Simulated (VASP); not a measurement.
A 63-atom supercell of NaCl (rock salt) holds Cl vacancy in charge state +0. It is relaxed twice, with the total moment held at 1 and at 3 μB. Level of theory: PBE GGA, VASP's PBE PAW potentials (set 64) (plane waves; VASP 6.6.1). Numerical set-up: PREC = Normal, LREAL = Auto, ISYM = 0, EDIFF = 1E-5, 400 eV cut-off, 1×1×1 Γ-centred mesh, Gaussian smearing of 0.050 eV, potentials Na_pv Cl.

The supercell is sampled at Γ alone, which is coarse: total energies, pressure and levels can be off, energies of defects by several tenths of an eV.

Which spin state lies lower, and by how much?

The state with 1 μB lies lower, by 5.37 eV.

The cell is a supercell with a defect, built from NaCl (rock salt).
